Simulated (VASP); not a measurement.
# Ca3CO (antiperovskite type (invented)) (Pm-3m) in VASP: single point with PBEsol

Aim: the single point of Ca3CO (antiperovskite type (invented)) with PBEsol.

Program: VASP 6.6.1. These are calculated values, not measurements. Logs are shortened: lines on timing, memory, paths and dates and some standing lists are left out, and cuts for length are marked.

**1. The cell of the first run**

The structure is cubic, space group Pm-3m (No. 221). Conventional cell: a = 4.471 Å, b = 4.471 Å, c = 4.471 Å, α = 90.00°, β = 90.00°, γ = 90.00°. C (site symmetry m-3m) has 12 Ca at 3.16 Å and 8 O at 3.87 Å within 4.2 Å. O (site symmetry m-3m) has 6 Ca at 2.24 Å within 3.0 Å. Ca (site symmetry 4/mmm) has 2 O at 2.24 Å within 3.0 Å.

**2. Single point, PBEsol**

File INCAR:

```
SYSTEM = Ca3CO
PREC = Accurate
ENCUT = 520
EDIFF = 1E-6
ISMEAR = 0
SIGMA = 0.01
LREAL = .False.
LASPH = .True.
NELM = 60
ALGO = Normal
ISIF = 2
LWAVE = .False.
LCHARG = .False.
GGA = PS
NBANDS = 28
```

File KPOINTS:

```
Automatic mesh
0
Gamma
  8 8 8
  0 0 0
```

File POSCAR:

```
Ca3CO
1.0
    4.4709058279      0.0000000000      0.0000000000
    0.0000000000      4.4709058279      0.0000000000
    0.0000000000      0.0000000000      4.4709058279
C O Ca
1 1 3
Direct
    0.0000000000      0.0000000000      0.0000000000
    0.5000000000      0.5000000000      0.5000000000
    0.5000000000      0.5000000000      0.0000000000
    0.5000000000      0.0000000000      0.5000000000
    0.0000000000      0.5000000000      0.5000000000
```

Potentials or basis: VASP PAW PBE potentials, release 64 (C, O, Ca_sv).

On the command line:

```bash
> cat potpaw_PBE.64/C/POTCAR potpaw_PBE.64/O/POTCAR potpaw_PBE.64/Ca_sv/POTCAR > POTCAR
> mpirun -np 1 vasp_std > vasp.out
```

OUTCAR:

```text
SYSTEM = Ca3CO
   PREC = Accurate
   ENCUT = 520
   EDIFF = 1E-6
   ISMEAR = 0
   LREAL = .False.
   LASPH = .True.
   NELM = 60
   ISIF = 2
   GGA = PS

 ion  position               nearest neighbor table
   1  0.000  0.000  0.000-
   2  0.500  0.500  0.500-   3 2.24   4 2.24   5 2.24   3 2.24   4 2.24   5 2.24
   3  0.500  0.500  0.000-   2 2.24   2 2.24   5 3.16   4 3.16   4 3.16   5 3.16   4 3.16   4 3.16
                             5 3.16   5 3.16
   4  0.500  0.000  0.500-   2 2.24   2 2.24   5 3.16   3 3.16   3 3.16   3 3.16   5 3.16   3 3.16
                             5 3.16   5 3.16
   5  0.000  0.500  0.500-   2 2.24   2 2.24   4 3.16   3 3.16   4 3.16   3 3.16   3 3.16   4 3.16
                             3 3.16   4 3.16

  LATTYP: Found a simple cubic cell.
 ALAT       =     4.4709058279

  Lattice vectors:

 A1 = (   4.4709058279,   0.0000000000,   0.0000000000)
 A2 = (   0.0000000000,   4.4709058279,   0.0000000000)
 A3 = (   0.0000000000,   0.0000000000,   4.4709058279)

Analysis of symmetry for initial positions (statically):
=====================================================================
 Subroutine PRICEL returns:
 Original cell was already a primitive cell.

 Routine SETGRP: Setting up the symmetry group for a
 simple cubic supercell.

 Subroutine GETGRP returns: Found 48 space group operations
 (whereof 48 operations were pure point group operations)
 out of a pool of 48 trial point group operations.

The static configuration has the point symmetry O_h .

Analysis of symmetry for dynamics (positions and initial velocities):
=====================================================================
 Subroutine PRICEL returns:
 Original cell was already a primitive cell.

 Routine SETGRP: Setting up the symmetry group for a
 simple cubic supercell.

 Subroutine GETGRP returns: Found 48 space group operations
 (whereof 48 operations were pure point group operations)
 out of a pool of 48 trial point group operations.

The dynamic configuration has the point symmetry O_h .

 Subroutine INISYM returns: Found 48 space group operations
 (whereof 48 operations are pure point group operations),
 and found     1 'primitive' translations

----------------------------------------------------------------------------------------

                                     Primitive cell

  volume of cell :      89.3689

  direct lattice vectors                    reciprocal lattice vectors
     4.470905828  0.000000000  0.000000000     0.223668321  0.000000000  0.000000000
     0.000000000  4.470905828  0.000000000     0.000000000  0.223668321  0.000000000
     0.000000000  0.000000000  4.470905828     0.000000000  0.000000000  0.223668321

  length of vectors
     4.470905828  4.470905828  4.470905828     0.223668321  0.223668321  0.223668321

  position of ions in fractional coordinates (direct lattice)
     0.000000000  0.000000000  0.000000000
     0.500000000  0.500000000  0.500000000
     0.500000000  0.500000000  0.000000000
     0.500000000  0.000000000  0.500000000
     0.000000000  0.500000000  0.500000000

  ion indices of the primitive-cell ions
   primitive index   ion index
                 1           1
                 2           2
                 3           3
                 4           4
                 5           5

----------------------------------------------------------------------------------------

 KPOINTS: Automatic mesh

Automatic generation of k-mesh.
 Grid dimensions read from file:
 generate k-points for:    8    8    8

 Generating k-lattice:

  Cartesian coordinates                     Fractional coordinates (reciprocal lattice)
     0.027958540  0.000000000  0.000000000     0.125000000  0.000000000  0.000000000
     0.000000000  0.027958540  0.000000000     0.000000000  0.125000000  0.000000000
     0.000000000  0.000000000  0.027958540     0.000000000  0.000000000  0.125000000

  Length of vectors
     0.027958540  0.027958540  0.027958540

  Shift w.r.t. Gamma in fractional coordinates (k-lattice)
     0.000000000  0.000000000  0.000000000

 Subroutine IBZKPT returns following result:
 ===========================================

 Found     35 irreducible k-points:

 Following reciprocal coordinates:
            Coordinates               Weight
  0.000000  0.000000  0.000000      1.000000
  0.125000  0.000000  0.000000      6.000000
  0.250000  0.000000  0.000000      6.000000
  0.375000  0.000000  0.000000      6.000000
  0.500000  0.000000  0.000000      3.000000
  0.125000  0.125000  0.000000     12.000000
[... 16 lines left out ...]
  0.375000  0.375000  0.125000     24.000000
  0.500000  0.375000  0.125000     24.000000
 [... further k-points ...]
   k-points           NKPTS =     35   k-points in BZ     NKDIM =     35   number of bands    NBANDS=     28
   number of dos      NEDOS =    301   number of ions     NIONS =      5
   total plane-waves  NPLWV =  46656
   dimension x,y,z NGX =    36 NGY =   36 NGZ =   36
   dimension x,y,z NGXF=    72 NGYF=   72 NGZF=   72
   ions per type =               1   1   3
   NGX,Y,Z   is equivalent  to a cutoff of  13.39, 13.39, 13.39 a.u.
   NGXF,Y,Z  is equivalent  to a cutoff of  26.77, 26.77, 26.77 a.u.
 SYSTEM =  Ca3CO
   PREC   = accura    normal or accurate (medium, high low for compatibility)
   ISTART =      0    job   : 0-new  1-cont  2-samecut
   ICHARG =      2    charge: 1-file 2-atom 10-const
   ISPIN  =      1    spin polarized calculation?
   LNONCOLLINEAR =      F non collinear calculations
   LSORBIT =      F    spin-orbit coupling
   LASPH  =      T    aspherical Exc in radial PAW
   ENCUT  =  520.0 eV  38.22 Ry    6.18 a.u.   8.31  8.31  8.31*2*pi/ulx,y,z
   NELM   =     60;   NELMIN=  2; NELMDL= -5     # of ELM steps
   EDIFF  = 0.1E-05   stopping-criterion for ELM
   LREAL  =      F    real-space projection
[... 7 lines left out ...]
   TEBEG  =    0.0;   TEEND  =   0.0 temperature during run
   PSTRESS=    0.0 pullay stress
   NELECT =      40.0000    total number of electrons
   NUPDOWN=      -1.0000    fix difference up-down
   EMIN   =  10.00;   EMAX   =-10.00  energy-range for DOS
   EFERMI =   0.00;   METHOD = LEGACY
   ISMEAR =     0;   SIGMA  =   0.01  broadening in eV -4-tet -1-fermi 0-gaus
   EFERMI_NEDOS =   21; number of points for ismear=-14 and -15
   IALGO  =     38    algorithm
   IMIX   =      4    mixing-type and parameters
     AMIX     =   0.40;   BMIX     =  1.00
     AMIX_MAG =   1.60;   BMIX_MAG =  1.00
  volume/ion in A,a.u.               =      17.87       120.62
  Fermi-wavevector in a.u.,A,eV,Ry     =   1.252274  2.366454 21.336517  1.568190
  Thomas-Fermi vector in A             =   2.386182
   LORBIT       =      0    0 simple, 1 ext, 2 COOP (PROOUT), +10 PAW based schemes
   GGA     = PS    functional components
   LHFCALC =     F    Hartree Fock is set to
   AEXX    =    0.0000 exact exchange contribution
   IVDW    =     0    specifies the selected vdW correction
   LEPSILON=     F    determine dielectric tensor
   LRPA    =     F    only Hartree local field effects (RPA)
 non-spin polarized calculation
 Gauss-broadening in eV      SIGMA  =   0.01
  energy-cutoff  :      520.00
  volume of cell :       89.37
 maximum number of plane-waves:      2469
 NGX is ok and might be reduce to    36
   NGX = 17   NGY = 17   NGZ = 17

 number of electron      39.9999996 magnetization

 Free energy of the ion-electron system (eV)
  ---------------------------------------------------
  ext. energy  EPLUGINS =         0.00000000
  ---------------------------------------------------
  free energy    TOTEN  =       -24.72920494 eV

  energy without entropy =      -24.72920494  energy(sigma->0) =      -24.72920494

 E-fermi :   4.4731     XC(G=0): -10.0340

 val. band max:        4.3481124428   @ k =   0.0000   0.0000   0.0000
 cond. band min:       4.6353410708   @ k =   0.0000   0.0000   0.0000
 fundamental gap:      0.2872286279
 Fermi energy:         4.4730929465

 k-point     1 :       0.0000    0.0000    0.0000
  band No.  band energies     occupation
      1     -36.7957      2.00000
      2     -36.5734      2.00000
      3     -36.5734      2.00000
      4     -18.3086      2.00000
      5     -18.3086      2.00000
      6     -18.3086      2.00000
[... 20 lines left out ...]
     27       8.5654      0.00000
     28       8.5654      0.00000

 k-point     2 :       0.1250    0.0000    0.0000
  band No.  band energies     occupation
      1     -36.7881      2.00000
      2     -36.5806      2.00000
      3     -36.5733      2.00000
      4     -18.3427      2.00000
      5     -18.2933      2.00000
      6     -18.2933      2.00000
[... 20 lines left out ...]
     27       8.4465      0.00000
     28       8.6845      0.00000

 k-point     3 :       0.2500    0.0000    0.0000
  band No.  band energies     occupation
      1     -36.7672      2.00000
      2     -36.6007      2.00000
      3     -36.5730      2.00000
      4     -18.4359      2.00000
      5     -18.2528      2.00000
      6     -18.2528      2.00000
[... 20 lines left out ...]
     27       8.1544      0.00000
     28       8.9851      0.00000

 k-point     4 :       0.3750    0.0000    0.0000
  band No.  band energies     occupation
      1     -36.7391      2.00000
      2     -36.6281      2.00000
      3     -36.5727      2.00000
      4     -18.5393      2.00000
      5     -18.2051      2.00000
      6     -18.2051      2.00000
[... 20 lines left out ...]
     27       7.8478      0.00000
     28       8.7779      0.00000

 k-point     5 :       0.5000    0.0000    0.0000
  band No.  band energies     occupation
      1     -36.7220      2.00000
      2     -36.6448      2.00000
      3     -36.5726      2.00000
      4     -18.5836      2.00000
      5     -18.1821      2.00000
      6     -18.1821      2.00000
[... 20 lines left out ...]
     27       7.7135      0.00000
     28       8.0736      0.00000

 k-point     6 :       0.1250    0.1250    0.0000
  band No.  band energies     occupation
      1     -36.7808      2.00000
      2     -36.5838      2.00000
      3     -36.5769      2.00000
      4     -18.4373      2.00000
      5     -18.2778      2.00000
      6     -18.2254      2.00000
[... 463 lines left out ...]
      5     -18.0620      2.00000
      6     -17.9948      2.00000
[... 20 lines left out ...]
     27       8.1539      0.00000
     28       8.4841      0.00000

 k-point    22 :       0.5000    0.2500    0.1250
  band No.  band energies     occupation
      1     -36.6949      2.00000
      2     -36.6442      2.00000
      3     -36.5973      2.00000
      4     -19.1104      2.00000
      5     -18.0290      2.00000
      6     -18.0197      2.00000
[... 20 lines left out ...]
     27       8.2114      0.00000
     28       8.4708      0.00000

 k-point    23 :       0.3750    0.3750    0.1250
  band No.  band energies     occupation
      1     -36.6885      2.00000
      2     -36.6334      2.00000
      3     -36.6133      2.00000
      4     -19.2225      2.00000
      5     -18.0603      2.00000
      6     -18.0020      2.00000
[... 20 lines left out ...]
     27       8.1391      0.00000
     28       8.4515      0.00000

 k-point    24 :       0.5000    0.3750    0.1250
  band No.  band energies     occupation
      1     -36.6718      2.00000
      2     -36.6438      2.00000
      3     -36.6189      2.00000
      4     -19.2842      2.00000
      5     -18.0808      2.00000
      6     -17.9701      2.00000
[... 20 lines left out ...]
     27       8.0931      0.00000
     28       8.5219      0.00000

 [... further k-points ...]

------------------------ aborting loop because EDIFF is reached ----------------------------------------

  FORCE on cell =-STRESS in cart. coord.  units (eV):
  Direction    XX          YY          ZZ          XY          YZ          ZX
  --------------------------------------------------------------------------------------
  -------------------------------------------------------------------------------------
  Total        0.2398045      0.2398045      0.2398045     -0.0000000     -0.0000000      0.0000000
  in kB        4.2991375      4.2991375      4.2991375     -0.0000000     -0.0000000      0.0000000
  external PRESSURE =       4.2991375 kB  Pullay stress =       0.0000000 kB

 VOLUME and BASIS-vectors are now :
 -----------------------------------------------------------------------------
  energy-cutoff  :      520.00
  volume of cell :       89.37
      direct lattice vectors                 reciprocal lattice vectors
     4.470905828  0.000000000  0.000000000     0.223668321  0.000000000  0.000000000
     0.000000000  4.470905828  0.000000000     0.000000000  0.223668321  0.000000000
     0.000000000  0.000000000  4.470905828     0.000000000  0.000000000  0.223668321

 POSITION                                       TOTAL-FORCE (eV/Angst)
 -----------------------------------------------------------------------------------
      0.00000      0.00000      0.00000         0.000000      0.000000      0.000000
      2.23545      2.23545      2.23545         0.000000      0.000000      0.000000
      2.23545      2.23545      0.00000         0.000000      0.000000      0.000000
      2.23545      0.00000      2.23545         0.000000      0.000000      0.000000
      0.00000      2.23545      2.23545         0.000000      0.000000      0.000000
 -----------------------------------------------------------------------------------
    total drift:                                0.000000      0.000000      0.000000

  FREE ENERGIE OF THE ION-ELECTRON SYSTEM (eV)
  ---------------------------------------------------
  free  energy   TOTEN  =       -24.7292049424 eV

  energy  without entropy=      -24.7292049424  energy(sigma->0) =      -24.72920494
```

Run time: 1.8 min. Hardware: 1 thread of Intel Xeon Platinum 8375C at 2.90GHz (Ice Lake), shared host; peak memory 0.25 GiB.

What came out:

```yaml
Free_energy: -24.7292 eV
Pressure: 0.4 GPa
Band_gap_on_the_k_mesh: 0.29 eV, direct
```

Levels at points of the mesh, in eV from the valence-band top:
```tsv
k point	band 16	band 17	band 18	band 19	band 20	band 21	band 22	band 23	band 24	band 25
(0.00, 0.00, 0.00)	-4.63	-4.63	0.00	0.00	0.00	0.29	0.29	0.51	0.51	0.51
(0.50, 0.00, 0.00)	-4.83	-4.83	-2.67	-0.80	-0.80	0.93	1.63	1.92	2.64	3.13
(0.50, 0.50, 0.00)	-6.31	-5.03	-1.82	-1.82	-0.99	2.34	2.34	2.50	2.50	3.00
(0.50, 0.50, 0.50)	-6.50	-6.50	-1.05	-1.05	-1.05	1.57	1.57	1.57	2.45	2.81
```

Caveat: the PAW data sets were made with another functional, which shifts forces and pressure a little. A k mesh can miss the band edges.
